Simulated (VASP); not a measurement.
# TaB2Mo2 (P-1) in VASP: single point with PBE

Aim: the single point of TaB2Mo2 with PBE.

Program: VASP 6.6.1. These are calculated values, not measurements. Logs are shortened: lines on timing, memory, paths and dates and some standing lists are left out, and cuts for length are marked.

### 1 The cell of the first run

The typed cell holds 5 atoms: a = 3.077 Å, b = 4.541 Å, c = 4.724 Å, α = 76.17°, β = 72.63°, γ = 89.62°.

### 2 Single point, PBE, collinear spin

The input, INCAR:

```
PREC = Accurate ; ENCUT = 500
EDIFF = 1E-6 ; ISMEAR = 0
SIGMA = 0.1 ; LREAL = F
LASPH = T ; NELM = 200
ALGO = Normal ; ISIF = 2
LWAVE = F ; LCHARG = T
ISPIN = 2 ; MAGMOM = 0 0 0 1 1
LORBIT = 11 ; LMAXMIX = 4
GGA = PE ; LELF = T
LVHAR = T ; NBANDS = 34
GGA_COMPAT = F
```

The input, KPOINTS:

```
Automatic mesh
0
Gamma
  6 4 4
```

The input, POSCAR:

```
TaB2Mo2
1.0
    3.0774278204      0.0000000000      0.0000000000
    0.0299289587      4.5412660005      0.0000000000
    1.4105417352      1.1200667608      4.3666193011
Ta B Mo
1 2 2
Direct
    0.0000000000      0.0000000000      0.0000000000
    0.2749092852      0.9115219747      0.4534004484
    0.7250907148      0.0884780253      0.5465995516
    0.6607608545      0.5679476690      0.7091902177
    0.3392391455      0.4320523310      0.2908097823
```

Potentials or basis: VASP PAW PBE potentials, release 64 (Ta_pv, B, Mo_sv).

Command:

```sh
$ cat potpaw_PBE.64/Ta_pv/POTCAR potpaw_PBE.64/B/POTCAR potpaw_PBE.64/Mo_sv/POTCAR > POTCAR
$ mpirun -np 1 vasp_std > vasp.out
```

OUTCAR:

```text
PREC = Accurate
   ENCUT = 500
   EDIFF = 1E-6
   ISMEAR = 0
   LREAL = F
   LASPH = T
   NELM = 200
   ISIF = 2
   ISPIN = 2
   LORBIT = 11
   GGA = PE

 ion  position               nearest neighbor table
   1  0.000  0.000  0.000-   2 2.48   3 2.48   2 2.54   3 2.54   3 2.59   2 2.59   5 2.96   4 2.96
                             5 3.00   4 3.00   4 3.06   5 3.06   5 3.07   4 3.07   4 3.31   5 3.31
   2  0.275  0.912  0.453-   3 1.82   3 1.85   4 2.29   4 2.29   5 2.29   5 2.46   1 2.48   1 2.54
                             1 2.59
   3  0.725  0.088  0.547-   2 1.82   2 1.85   5 2.29   5 2.29   4 2.29   4 2.46   1 2.48   1 2.54
                             1 2.59
   4  0.661  0.568  0.709-   2 2.29   2 2.29   3 2.29   3 2.46   5 2.55   5 2.60   5 2.65   1 2.96
                             1 3.00   1 3.06   1 3.07   1 3.31
   5  0.339  0.432  0.291-   3 2.29   3 2.29   2 2.29   2 2.46   4 2.55   4 2.60   4 2.65   1 2.96
                             1 3.00   1 3.06   1 3.07   1 3.31

  LATTYP: Found a triclinic cell.
 ALAT       =     3.0774278204
 B/A-ratio  =     1.7880562995
 C/A-ratio  =     1.5617880290
 COS(alpha) =     0.0035197987
 COS(beta)  =     0.3468134693
 COS(gamma) =     0.5647055501

  Lattice vectors:

 A1 = (  -3.0774278204,   0.0000000000,   0.0000000000)
 A2 = (  -3.1073567791,  -4.5412660005,   0.0000000000)
 A3 = (  -1.6668860852,   1.1200667608,   4.3666193011)

Analysis of symmetry for initial positions (statically):
=====================================================================
 Subroutine PRICEL returns:
 Original cell was already a primitive cell.

 Routine SETGRP: Setting up the symmetry group for a
 triclinic supercell.

 Subroutine GETGRP returns: Found  2 space group operations
 (whereof  2 operations were pure point group operations)
 out of a pool of  2 trial point group operations.

The static configuration has the point symmetry S_2 .

Analysis of symmetry for dynamics (positions and initial velocities):
=====================================================================
 Subroutine PRICEL returns:
 Original cell was already a primitive cell.

 Routine SETGRP: Setting up the symmetry group for a
 triclinic supercell.

 Subroutine GETGRP returns: Found  2 space group operations
 (whereof  2 operations were pure point group operations)
 out of a pool of  2 trial point group operations.

The dynamic configuration has the point symmetry S_2 .

Analysis of structural, dynamic, and magnetic symmetry:
=====================================================================
 Subroutine PRICEL returns:
 Original cell was already a primitive cell.

[... 141 lines left out ...]
   IVDW    =     0    specifies the selected vdW correction
   LEPSILON=     F    determine dielectric tensor
   LRPA    =     F    only Hartree local field effects (RPA)
 spin polarized calculation
 Gauss-broadening in eV      SIGMA  =   0.10
  energy-cutoff  :      500.00
  volume of cell :       61.03
 maximum number of plane-waves:      1576
 NGX is ok and might be reduce to    24
   NGX = 11   NGY = 17   NGZ = 17

 number of electron      44.9999999 magnetization      -0.0001858

 number of electron      44.9999999 magnetization       0.0000103

 Free energy of the ion-electron system (eV)
  ---------------------------------------------------
  ext. energy  EPLUGINS =         0.00000000
  ---------------------------------------------------
  free energy    TOTEN  =       -49.05019166 eV

  energy without entropy =      -49.03674855  energy(sigma->0) =      -49.04347011

 E-fermi :   9.9734     XC(G=0): -13.0675

 val. band max:        9.9466742576   @ k =   0.1667   0.5000   0.5000
 cond. band min:      10.0022139611   @ k =   0.1667   0.5000   0.2500
 fundamental gap:      0.0555397035
 Fermi energy:         9.9733604130

 spin component 1

 k-point     1 :       0.0000    0.0000    0.0000
  band No.  band energies     occupation
      1     -51.0309      1.00000
      2     -50.7338      1.00000
      3     -25.7594      1.00000
      4     -25.3526      1.00000
      5     -25.0684      1.00000
      6     -24.9589      1.00000
[... 877 lines left out ...]
     33      17.1692      0.00000
     34      17.9987      0.00000

 [... further k-points ...]

 spin component 2

 k-point     1 :       0.0000    0.0000    0.0000
  band No.  band energies     occupation
      1     -51.0309      1.00000
      2     -50.7338      1.00000
      3     -25.7594      1.00000
      4     -25.3525      1.00000
      5     -25.0684      1.00000
      6     -24.9589      1.00000
[... 877 lines left out ...]
     33      17.1692      0.00000
     34      17.9987      0.00000

 [... further k-points ...]
[... 5 lines left out ...]
  --------------------------------------------------------------------------------------
  -------------------------------------------------------------------------------------
  Total        0.4190296      0.0387015      0.1854861     -0.0685706     -0.1201737      0.1215142
  in kB       11.0013294      1.0160810      4.8698077     -1.8002723     -3.1550757      3.1902693
  external PRESSURE =       5.6290727 kB  Pullay stress =       0.0000000 kB

 VOLUME and BASIS-vectors are now :
 -----------------------------------------------------------------------------
  energy-cutoff  :      500.00
  volume of cell :       61.03
      direct lattice vectors                 reciprocal lattice vectors
     3.077427820  0.000000000  0.000000000     0.324946695 -0.002141543 -0.104417668
     0.029928959  4.541266001  0.000000000     0.000000000  0.220202913 -0.056483505
     1.410541735  1.120066761  4.366619301     0.000000000  0.000000000  0.229010118

 POSITION                                       TOTAL-FORCE (eV/Angst)
 -----------------------------------------------------------------------------------
      0.00000      0.00000      0.00000        -0.000000      0.000000      0.000000
      1.51283      4.64730      1.97983         0.004291      0.002387     -0.008548
      3.00506      1.01403      2.38679        -0.004291     -0.002387      0.008548
      3.05078      3.37354      3.09676        -0.206484      0.066448     -0.043261
      1.46711      2.28779      1.26986         0.206484     -0.066448      0.043261
 -----------------------------------------------------------------------------------
    total drift:                               -0.000000     -0.000000     -0.000000

  FREE ENERGIE OF THE ION-ELECTRON SYSTEM (eV)
  ---------------------------------------------------
  free  energy   TOTEN  =       -49.0501916624 eV

  energy  without entropy=      -49.0367485515  energy(sigma->0) =      -49.04347011

 total charge

# of ion       s       p       d       tot
------------------------------------------
    1        0.311   6.190   2.271   8.772
    2        0.677   1.225   0.000   1.901
    3        0.677   1.225   0.000   1.901
    4        2.356   6.239   4.030  12.626
    5        2.356   6.239   4.030  12.626
--------------------------------------------------
tot          6.376  21.117  10.332  37.826

 magnetization (x)

# of ion       s       p       d       tot
------------------------------------------
    1       -0.000  -0.000  -0.000  -0.000
    2       -0.000   0.000   0.000  -0.000
    3       -0.000   0.000   0.000  -0.000
    4        0.000  -0.000   0.000   0.000
    5        0.000  -0.000   0.000   0.000
--------------------------------------------------
tot         -0.000  -0.000  -0.000  -0.000
```

It took 5.2 min on 1 thread of Oxide Virtual Turin-like, shared host; peak memory 0.27 GiB.

Results:

- Free energy: -49.0502 eV
- Pressure: 0.6 GPa
- Largest force: 0.221 eV/Å
- Net moment: 0.00 μB per cell
- Valence electrons inside the program's atomic spheres: Ta 8.77; B 1.90; Mo 12.63

Forces in eV/Å, atoms in the order of the input:
```
Ta   0.000  0.000  0.000
B    0.004  0.002 -0.009
B   -0.004 -0.002  0.009
Mo  -0.206  0.066 -0.043
Mo   0.206 -0.066  0.043
```

Levels at points of the mesh, in eV from the Fermi level:
Spin up:
```
           k point  band 19  band 20  band 21  band 22  band 23  band 24  band 25  band 26
(0.00, 0.00, 0.00)    -1.70    -1.30    -1.23    -0.88    -0.82    -0.22     1.20     1.72
(0.50, 0.00, 0.00)    -3.36    -2.82    -2.16    -0.21     2.33     2.59     2.83     3.20
(0.00, 0.50, 0.00)    -2.63    -1.42    -1.09    -0.80     0.03     0.68     1.09     2.57
(0.50, 0.50, 0.00)    -2.80    -1.78    -1.61    -1.42    -0.08     0.57     2.18     2.48
(0.00, 0.00, 0.50)    -1.76    -1.54    -1.48    -1.25    -0.36     0.27     0.96     1.03
(0.50, 0.00, 0.50)    -3.24    -2.98    -2.22     0.19     2.22     2.49     2.72     3.11
(0.00, 0.50, 0.50)    -2.24    -2.05    -1.55    -0.81     0.07     1.35     1.55     2.03
(0.50, 0.50, 0.50)    -2.82    -1.58    -1.33    -0.98    -0.67     0.32     1.80     2.44
```
Spin down:
| k point | band 19 | band 20 | band 21 | band 22 | band 23 | band 24 | band 25 | band 26 |
| --- | --- | --- | --- | --- | --- | --- | --- | --- |
| (0.00, 0.00, 0.00) | -1.70 | -1.30 | -1.23 | -0.88 | -0.82 | -0.22 | 1.20 | 1.72 |
| (0.50, 0.00, 0.00) | -3.36 | -2.82 | -2.16 | -0.21 | 2.33 | 2.59 | 2.83 | 3.20 |
| (0.00, 0.50, 0.00) | -2.63 | -1.42 | -1.09 | -0.80 | 0.03 | 0.68 | 1.09 | 2.57 |
| (0.50, 0.50, 0.00) | -2.80 | -1.78 | -1.61 | -1.42 | -0.08 | 0.57 | 2.18 | 2.48 |
| (0.00, 0.00, 0.50) | -1.76 | -1.54 | -1.48 | -1.25 | -0.36 | 0.27 | 0.96 | 1.03 |
| (0.50, 0.00, 0.50) | -3.24 | -2.98 | -2.22 | 0.19 | 2.22 | 2.49 | 2.72 | 3.11 |
| (0.00, 0.50, 0.50) | -2.24 | -2.05 | -1.55 | -0.81 | 0.07 | 1.35 | 1.55 | 2.03 |
| (0.50, 0.50, 0.50) | -2.82 | -1.58 | -1.33 | -0.98 | -0.67 | 0.32 | 1.80 | 2.44 |

Caveat: spin-orbit coupling is left out, which moves the levels of the heavy elements.
